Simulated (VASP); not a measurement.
VASP input:

File POSCAR:
```
EuS
1
    0.0000000000     2.9850000000     2.9850000000
    2.9850000000     0.0000000000     2.9850000000
    2.9850000000     2.9850000000     0.0000000000
Eu S
1 1
Direct
 -0.0117252931   0.0117252931   0.0284757119
  0.5000000000   0.5000000000   0.5000000000
```

**INCAR**
```
SYSTEM = EuS
PREC = Accurate
ENCUT = 400
EDIFF = 1E-3
NELM = 100
ALGO = Normal
LREAL = .FALSE.
LASPH = .TRUE.
ISMEAR = 0
SIGMA = 0.05
GGA = PE
LMAXMIX = 6
LWAVE = .FALSE.
LCHARG = .FALSE.
ISIF = 3
IBRION = 2
NSW = 40
EDIFFG = -0.001
```

File KPOINTS:
```
Automatic mesh
0
Gamma
6 6 6
0 0 0
```

POTCAR, in this order: Eu_2 S (PBE.64 set). Program: vasp_std.

The run wrote:

standard output:
```
...
DAV:   1    -0.106450139869E+02   -0.69981E-02   -0.16195E-01  2138   0.388E+00    0.737E-01
DAV:   2    -0.106380961307E+02    0.69179E-02   -0.11792E-02  2348   0.690E-01    0.307E-01
DAV:   3    -0.106362756929E+02    0.18204E-02   -0.33366E-03  2363   0.497E-01    0.173E-01
DAV:   4    -0.106360994437E+02    0.17625E-03   -0.23287E-04  2374   0.198E-01
  31 F= -.10636099E+02 E0= -.10636099E+02  d E =0.634752E-03
 ZBRENT: interpolating
 bond charge predicted
       N       E                     dE             d eps       ncg     rms          rms(c)
DAV:   1    -0.106376113715E+02   -0.13357E-02   -0.19506E-02  2182   0.137E+00    0.251E-01
DAV:   2    -0.106369008787E+02    0.71049E-03   -0.12755E-03  2129   0.228E-01
  32 F= -.10636901E+02 E0= -.10636901E+02  d E =-.166683E-03
 ZBRENT: interpolating
 bond charge predicted
       N       E                     dE             d eps       ncg     rms          rms(c)
DAV:   1    -0.106385306372E+02   -0.91927E-03   -0.20741E-02  2061   0.141E+00    0.286E-01
DAV:   2    -0.106374301981E+02    0.11004E-02   -0.16699E-03  2409   0.266E-01    0.123E-01
DAV:   3    -0.106371213714E+02    0.30883E-03   -0.52902E-04  2323   0.209E-01
  33 F= -.10637121E+02 E0= -.10637121E+02  d E =-.387176E-03
 ZBRENT: interpolating
 bond charge predicted
       N       E                     dE             d eps       ncg     rms          rms(c)
DAV:   1    -0.106371816888E+02    0.24851E-03   -0.78125E-04  2203   0.232E-01    0.678E-02
DAV:   2    -0.106371313339E+02    0.50355E-04   -0.49554E-05   748   0.520E-02
  34 F= -.10637131E+02 E0= -.10637131E+02  d E =-.397139E-03
 ZBRENT: bisectioning
 bond charge predicted
       N       E                     dE             d eps       ncg     rms          rms(c)
DAV:   1    -0.106372287251E+02   -0.47036E-04   -0.17255E-03  2036   0.449E-01    0.788E-02
DAV:   2    -0.106371425639E+02    0.86161E-04   -0.94040E-05   748   0.747E-02
  35 F= -.10637143E+02 E0= -.10637143E+02  d E =-.408369E-03
 ZBRENT: bisectioning
 bond charge predicted
       N       E                     dE             d eps       ncg     rms          rms(c)
DAV:   1    -0.106371339111E+02    0.94814E-04   -0.26278E-04  1749   0.219E-01    0.435E-02
DAV:   2    -0.106371123977E+02    0.21513E-04   -0.18981E-05   748   0.415E-02
  36 F= -.10637112E+02 E0= -.10637112E+02  d E =-.378202E-03
 ZBRENT: interpolating
 bond charge predicted
       N       E                     dE             d eps       ncg     rms          rms(c)
DAV:   1    -0.106371002185E+02    0.33693E-04   -0.99313E-06   748   0.546E-02    0.206E-02
DAV:   2    -0.106370991699E+02    0.10486E-05   -0.28301E-06   748   0.270E-02
  37 F= -.10637099E+02 E0= -.10637099E+02  d E =-.364975E-03
 ZBRENT: interpolating
 bond charge predicted
       N       E                     dE             d eps       ncg     rms          rms(c)
DAV:   1    -0.106371031495E+02   -0.29310E-05   -0.18584E-05   748   0.427E-02    0.705E-03
DAV:   2    -0.106371032406E+02   -0.91061E-07   -0.36199E-06   748   0.428E-02
  38 F= -.10637103E+02 E0= -.10637103E+02  d E =-.369045E-03
 ZBRENT: accuracy reached
 bond charge predicted
       N       E                     dE             d eps       ncg     rms          rms(c)
DAV:   1    -0.106371090202E+02   -0.58707E-05   -0.59274E-05   748   0.995E-02    0.134E-02
DAV:   2    -0.106371097368E+02   -0.71667E-06   -0.16578E-05   748   0.700E-02
  39 F= -.10637110E+02 E0= -.10637110E+02  d E =-.649628E-05
 trial-energy change:   -0.000006  1 .order   -0.000006   -0.000008   -0.000004
 bond charge predicted
       N       E                     dE             d eps       ncg     rms          rms(c)
DAV:   1    -0.106371128451E+02   -0.38249E-05   -0.57602E-05   748   0.116E-01    0.143E-02
DAV:   2    -0.106371142329E+02   -0.13878E-05   -0.22742E-05   748   0.895E-02
  40 F= -.10637114E+02 E0= -.10637114E+02  d E =-.109923E-04
```

### OUTCAR
```
------------------------ aborting loop because EDIFF is reached ----------------------------------------
  FORCE on cell =-STRESS in cart. coord.  units (eV):
  Direction    XX          YY          ZZ          XY          YZ          ZX
  --------------------------------------------------------------------------------------
  Total        0.0305331      0.0254628      0.0218475      0.0021938      0.0000000      0.0000000
  in kB        0.9654549      0.8051321      0.6908175      0.0693678      0.0000000      0.0000000
  external PRESSURE =       0.8204682 kB  Pullay stress =       0.0000000 kB
  volume of cell :       50.67
      direct lattice vectors                 reciprocal lattice vectors
    -0.000305200  2.937093673  2.937267073    -0.170240631  0.170218624  0.170226264
     2.936688832 -0.000330401  2.937267073     0.170240631 -0.170218624  0.170226264
     2.936383632  2.936763272  0.000000000     0.170278937  0.170254008 -0.170226264
  FREE ENERGIE OF THE ION-ELECTRON SYSTEM (eV)
  ---------------------------------------------------
  free  energy   TOTEN  =       -10.6371142329 eV

  energy  without entropy=      -10.6371142328  energy(sigma->0) =      -10.63711423
```
(Selected blocks of OUTCAR.)

Question: From input and log, find the fault in this run and mend it.

Answer: The cause: EDIFF is too loose for the force threshold. The run did not converge; its last values are not results. Against the sound run, the energy per atom (σ→0) hardly moves; the pressure rises by 0.08 GPa; the band gap hardly moves. To mend it, set EDIFF = 1E-7.

The mended run (PBE GGA, plane waves, VASP's PBE PAW potentials (set 64)) converges, and its OSZICAR ends with
```
  13 F= -.10637149E+02 E0= -.10637149E+02  d E =-.519551E-05
```

The compound is EuS in the rock salt structure. In the starting cell atoms are displaced from their ideal sites. The 4f electrons are frozen in the core of the lanthanide potential, so 4f levels, which can set the real gap, and their magnetism are missing.
